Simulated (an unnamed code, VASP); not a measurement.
Two plane-wave programs on WSeS

INCAR

```
PREC = Accurate ; ENCUT = 520
EDIFF = 1E-6 ; ISMEAR = 0
SIGMA = 0.04 ; LREAL = False
LASPH = True ; NELM = 150
ALGO = Normal ; ISIF = 2
LWAVE = False ; LCHARG = True
MAGMOM = 0 0 0 0 0 0 0 0 0 ; LORBIT = 11
LSORBIT = True ; GGA_COMPAT = False
LORBMOM = True ; LMAXMIX = 4
LDIPOL = True ; IDIPOL = 3
DIPOL = 0.5 0.5 0.618 ; GGA = PS
LVHAR = True ; LVACPOTAV = True
NBANDS = 39
```

KPOINTS

```
regular mesh
0
Gamma
  12 12 1
```

The input POSCAR:

```
WSeS
1.0
    3.1489957537      0.0000000000      0.0000000000
   -1.5744978769      2.7271103191      0.0000000000
    0.0000000000      0.0000000000     24.5200000000
S W Se
1 1 1
Direct
    0.0000000000      0.0000000000      0.5529830092
    0.3333333333      0.6666666667      0.6160451798
    0.0000000000      0.0000000000      0.6864299484
```

Input for the unnamed code:

```yaml
crystal:
  lattice:
    - [3.1489957537, 0.0, 0.0]
    - [-1.5744978769, 2.7271103191, 0.0]
    - [0.0, 0.0, 24.52]
  atoms:
    - { symbol: S, position: [0.0, 0.0, 0.5529830092] }
    - { symbol: W, position: [0.3333333333, 0.6666666667, 0.6160451798] }
    - { symbol: Se, position: [0.0, 0.0, 0.6864299484] }
basis:
  ecutwfc: 420
kpoints:
  mp_grid: { grid: [12, 12, 1] }
hamiltonian:
  xc: pbesol
scf:
  occupations: { method: gaussian, width: 0.04 }
  n_extra_bands: 14
  max_iter: 160
output:
  forces: true
  eigenvalues: true
magnetization:
  noncollinear: true
  spin_orbit: true
efield:
  axis: 3
  dipole_correction: true
```

Alike in both runs: task single point; functional PBEsol; k mesh 12 × 12 × 1; occupations gaussian, width 0.04 eV; non-collinear spin, spin-orbit coupling.

|  | VASP | unnamed code |
| --- | --- | --- |
| version | VASP 6.6.1 | unnamed code |
| potentials or method | VASP PAW PBE potentials, release 64 (S, W_sv, Se) | plane waves, PAW |
| plane-wave cutoff (eV) | 520 | 420 |
| valence electrons in the cell | 26 | 36 |

```tsv
	VASP	unnamed code	unnamed code less VASP
gap on the k mesh at the Fermi level (eV)	1.44	1.45	+0.003
least direct gap on the mesh (eV)	1.80	1.81	+0.012
rms of the force components (eV/Å)	0.094	0.068	-0.0255
net moment per atom (μB)	0.00	0.00	0.000
```

Atom by atom the forces differ by 0.039 eV/Å (rms over components). With one functional, cell and mesh, what is left measures potentials, basis and numerics. The two sets of potentials don't hold the same shells in valence.

Caveats: the PAW data sets were made with another functional, which shifts forces and pressure a little (VASP).

Cost of the runs:

|  | unnamed code | VASP |
| --- | --- | --- |
| wall time | 47 s | not given |
| run on | 2 threads | 1 core |
| processor | Arm Neoverse V2 | Intel Xeon 6975P-C (Granite Rapids) |
| launch command | `dft run input.yaml --threads 2 --pin off --max-ram 5120MiB --backend cpu --events-out ev --progress --plain --runs-dir out` | `mpirun -np 1 vasp_ncl > vasp.out` |

Each run was timed once on a host shared with other jobs, which can slow it. A run may also have computed things that aren't shown. The unnamed code was a development build.
